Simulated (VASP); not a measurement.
Input:

```
CELL_PARAMETERS angstrom
     10.93707     0.00000     0.00000
      0.00000    10.93707     0.00000
      0.00000     0.00000    10.93707
ATOMIC_POSITIONS crystal
  Si 0.50000 0.00000 0.00000
  Si 0.62500 0.12500 0.12500
  Si 0.75000 0.25000 0.00000
  Si 0.87500 0.37500 0.12500
  Si 0.75000 0.00000 0.25000
  Si 0.87500 0.12500 0.37500
  Si 0.00000 0.00000 0.00000
  Si 0.12500 0.12500 0.12500
  Si 0.25000 0.25000 0.00000
  Si 0.37500 0.37500 0.12500
  Si 0.50000 0.50000 0.00000
  Si 0.62500 0.62500 0.12500
  Si 0.75000 0.75000 0.00000
  Si 0.87500 0.87500 0.12500
  Si 0.25000 0.00000 0.25000
  Si 0.37500 0.12500 0.37500
  Si 0.50000 0.25000 0.25000
  Si 0.62543 0.37930 0.37866
  Si 0.75000 0.50000 0.25000
  Si 0.87500 0.62500 0.37500
  Si 0.50000 0.00000 0.50000
  Si 0.62500 0.12500 0.62500
  Si 0.75000 0.25000 0.50000
  Si 0.87500 0.37500 0.62500
  Si 0.75000 0.00000 0.75000
  Si 0.87500 0.12500 0.87500
  Si 0.00000 0.50000 0.00000
  Si 0.12500 0.62500 0.12500
  Si 0.25000 0.75000 0.00000
  Si 0.37500 0.87500 0.12500
  Si 0.00000 0.25000 0.25000
  Si 0.12500 0.37500 0.37500
  Si 0.25000 0.50000 0.25000
  Si 0.37597 0.62676 0.37537
  Si 0.50000 0.75000 0.25000
  Si 0.62500 0.87500 0.37500
  Si 0.00000 0.00000 0.50000
  Si 0.12500 0.12500 0.62500
  Si 0.25000 0.25000 0.50000
  Si 0.37612 0.37931 0.62652
  Si 0.62281 0.62123 0.62660
  Si 0.75000 0.75000 0.50000
  Si 0.87500 0.87500 0.62500
  Si 0.25000 0.00000 0.75000
  Si 0.37500 0.12500 0.87500
  Si 0.50000 0.25000 0.75000
  Si 0.62500 0.37500 0.87500
  Si 0.75000 0.50000 0.75000
  Si 0.87500 0.62500 0.87500
  Si 0.00000 0.75000 0.25000
  Si 0.12500 0.87500 0.37500
  Si 0.00000 0.50000 0.50000
  Si 0.12500 0.62500 0.62500
  Si 0.25000 0.75000 0.50000
  Si 0.37500 0.87500 0.62500
  Si 0.00000 0.25000 0.75000
  Si 0.12500 0.37500 0.87500
  Si 0.25000 0.50000 0.75000
  Si 0.37500 0.62500 0.87500
  Si 0.50000 0.75000 0.75000
  Si 0.62500 0.87500 0.87500
  Si 0.00000 0.75000 0.75000
  Si 0.12500 0.87500 0.87500
  Se 0.49951 0.49746 0.50355
```
Cell charge -2.

All values below come from PBE GGA, VASP's PBE PAW potentials (set 64) (plane waves; VASP). Settings: PREC = Normal, LREAL = Auto, ISYM = 0, NELECT = 260.0, EDIFF = 1E-5, 400 eV cut-off, 1×1×1 Γ-centred mesh, Gaussian smearing of 0.050 eV, potentials Si Se.

The cell is charged, with a uniform compensating background. The supercell is sampled at Γ alone, which is coarse: total energies, pressure and levels can be off, energies of defects by several tenths of an eV.

Q: The ions are relaxed. Which structure does the run end with?

A: 
```
CELL_PARAMETERS angstrom
     10.93707     0.00000     0.00000
      0.00000    10.93707     0.00000
      0.00000     0.00000    10.93707
ATOMIC_POSITIONS crystal
  Si 0.49999 0.99978 0.00059
  Si 0.62527 0.12534 0.12571
  Si 0.74989 0.25042 0.00174
  Si 0.87482 0.37474 0.12549
  Si 0.74993 0.00018 0.24979
  Si 0.87453 0.12555 0.37468
  Si 0.00001 0.99967 0.00039
  Si 0.12543 0.12539 0.12545
  Si 0.25021 0.25055 0.00004
  Si 0.37501 0.37496 0.12502
  Si 0.50000 0.49962 0.00076
  Si 0.62517 0.62521 0.12481
  Si 0.74990 0.75028 0.99991
  Si 0.87469 0.87466 0.12539
  Si 0.25019 0.99917 0.24981
  Si 0.37494 0.12518 0.37493
  Si 0.49924 0.24949 0.24837
  Si 0.63655 0.36439 0.36384
  Si 0.75154 0.50094 0.24796
  Si 0.87516 0.62532 0.37492
  Si 0.50004 0.99956 0.50053
  Si 0.62514 0.12485 0.62520
  Si 0.75134 0.24928 0.50185
  Si 0.87551 0.37481 0.62532
  Si 0.74971 0.99876 0.74932
  Si 0.87443 0.12545 0.87455
  Si 0.99992 0.49987 0.00067
  Si 0.12529 0.62532 0.12554
  Si 0.25000 0.75044 0.00167
  Si 0.37473 0.87503 0.12541
  Si 0.99947 0.25054 0.24978
  Si 0.12502 0.37490 0.37492
  Si 0.24871 0.49860 0.24812
  Si 0.36373 0.63683 0.36343
  Si 0.50127 0.75211 0.24785
  Si 0.62524 0.87509 0.37500
  Si 0.99986 0.99963 0.50027
  Si 0.12535 0.12524 0.62527
  Si 0.24863 0.24923 0.49973
  Si 0.36293 0.36354 0.63743
  Si 0.63615 0.63609 0.63663
  Si 0.75116 0.75161 0.49978
  Si 0.87460 0.87467 0.62530
  Si 0.25018 0.00030 0.74944
  Si 0.37468 0.12547 0.87468
  Si 0.50128 0.24918 0.75098
  Si 0.62534 0.37466 0.87565
  Si 0.75142 0.49814 0.75103
  Si 0.87460 0.62537 0.87465
  Si 0.00070 0.75036 0.24974
  Si 0.12535 0.87484 0.37467
  Si 0.00007 0.49957 0.50055
  Si 0.12470 0.62526 0.62520
  Si 0.24855 0.75205 0.50172
  Si 0.37494 0.87526 0.62519
  Si 0.00100 0.25050 0.74945
  Si 0.12523 0.37474 0.87502
  Si 0.24819 0.50110 0.75134
  Si 0.37465 0.62541 0.87559
  Si 0.49884 0.75184 0.75102
  Si 0.62531 0.87470 0.87478
  Si 0.99918 0.75029 0.74935
  Si 0.12543 0.87454 0.87460
  Se 0.49952 0.49819 0.50290
```
Cell charge -2.

Q: How much energy does the relaxation gain?

A: The energy (σ→0) changes by -16.6 meV/atom, in 10 ionic steps.

The cell is a supercell with a defect, built from Si (diamond): Se_Si, charge -2. The run is not spin-polarised, so no state with unpaired spins was tried. Selenium on a silicon site is a double donor, so charge -2 is not a state to expect in real silicon: the added electrons go into states like the host's conduction band. The highest filled and lowest empty levels lie only 0.03 eV apart, less than the smearing, so they are partly filled.
